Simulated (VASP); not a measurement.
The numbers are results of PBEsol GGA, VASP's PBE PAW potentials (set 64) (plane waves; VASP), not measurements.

The input files of a VASP run:

### KPOINTS
```
Automatic mesh
0
Gamma
5 5 4
0 0 0
```

### INCAR
```
# general
SYSTEM              = CdTe
PREC                = Accurate
ENCUT               = 500   # plane-wave cut-off (eV)
LREAL               = .False.
LASPH               = .True.   # aspherical one-centre terms

# electronic loop
EDIFF               = 1E-6   # SCF stop (eV)
NELM                = 100   # most electronic steps
ALGO                = Normal   # blocked Davidson
LMAXMIX             = 4   # l cut-off of mixed one-centre charges

# smearing
ISMEAR              = 0
SIGMA               = 0.05   # width (eV)

# functional
GGA                 = PS

# ions
IBRION              = 2   # conjugate gradients
NSW                 = 30
ISIF                = 3
EDIFFG              = -0.01   # ionic stop

# output
LWAVE               = .False.
LCHARG              = .False.

# other
LATTICE_CONSTRAINTS = .FALSE. .FALSE. .TRUE.
```

### POSCAR
```
CdTe
1.0
  4.6278725200   0.0000000000   0.0000000000
  0.0000000000   4.6278725200   0.0000000000
  0.0000000000   0.0000000000   6.4281600000
Cd Te
2 2
Cart
  0.0000000000   0.0000000000   0.0000000000
  2.3139362600   2.3139362600   3.2140800000
  2.3139362600   0.0000000000   1.6070400000
  0.0000000000   2.3139362600   4.8211200000
```

POTCAR, in this order: Cd Te (PBE.64 set). Program: vasp_std.

The run wrote:

File OSZICAR:
```
       N       E                     dE             d eps       ncg     rms          rms(c)
DAV:   1     0.225805945661E+03    0.22581E+03   -0.16085E+04   792   0.138E+03
DAV:   2    -0.298607309328E+00   -0.22610E+03   -0.22090E+03   912   0.325E+02
DAV:   3    -0.113453207445E+02   -0.11047E+02   -0.11025E+02   936   0.749E+01
DAV:   4    -0.114780912957E+02   -0.13277E+00   -0.13275E+00   986   0.724E+00
DAV:   5    -0.114800048974E+02   -0.19136E-02   -0.19136E-02   976   0.813E-01    0.778E+00
DAV:   6    -0.109989519892E+02    0.48105E+00   -0.12311E+00   864   0.120E+01    0.630E+00
DAV:   7    -0.109682925785E+02    0.30659E-01   -0.36336E-01   840   0.335E+00    0.254E+00
DAV:   8    -0.109658187645E+02    0.24738E-02   -0.29514E-02   900   0.199E+00    0.774E-01
DAV:   9    -0.109658419654E+02   -0.23201E-04   -0.30421E-03   852   0.611E-01    0.220E-01
DAV:  10    -0.109657809880E+02    0.60977E-04   -0.50679E-04   888   0.224E-01    0.781E-02
DAV:  11    -0.109658298698E+02   -0.48882E-04   -0.31053E-04   866   0.145E-01    0.423E-02
DAV:  12    -0.109658200795E+02    0.97903E-05   -0.46040E-05   918   0.680E-02    0.286E-02
DAV:  13    -0.109658196325E+02    0.44701E-06   -0.12137E-05   870   0.178E-02    0.239E-02
DAV:  14    -0.109658205907E+02   -0.95816E-06   -0.21080E-06   706   0.850E-03
   1 F= -.10965821E+02 E0= -.10965821E+02  d E =-.109658E+02
```

**OUTCAR**
```
------------------------ aborting loop because EDIFF is reached ----------------------------------------
  FORCE on cell =-STRESS in cart. coord.  units (eV):
  Direction    XX          YY          ZZ          XY          YZ          ZX
  --------------------------------------------------------------------------------------
  Total       -0.1900906     -0.1900906     -0.0054534      0.0000000      0.0000000      0.0000000
  in kB       -2.2121872     -2.2121872     -0.0634644      0.0000000      0.0000000      0.0000000
  external PRESSURE =      -1.4959463 kB  Pullay stress =       0.0000000 kB
  volume of cell :      137.67
      direct lattice vectors                 reciprocal lattice vectors
     4.627872520  0.000000000  0.000000000     0.216082011  0.000000000  0.000000000
     0.000000000  4.627872520  0.000000000     0.000000000  0.216082011  0.000000000
     0.000000000  0.000000000  6.428160000     0.000000000  0.000000000  0.155565512
  FREE ENERGIE OF THE ION-ELECTRON SYSTEM (eV)
  ---------------------------------------------------
  free  energy   TOTEN  =       -10.9658205907 eV

  energy  without entropy=      -10.9658205907  energy(sigma->0) =      -10.96582059

 reached required accuracy - stopping structural energy minimisation
```
(Selected blocks of OUTCAR.)

The compound is CdTe in the zinc blende structure. This bulk cell, with no vacuum, stands for a (001) film held at an in-plane strain of +1 % and +1 %, counted from a cubic lattice constant of 6.48 Å and not from the constant at which PBEsol's stress vanishes.
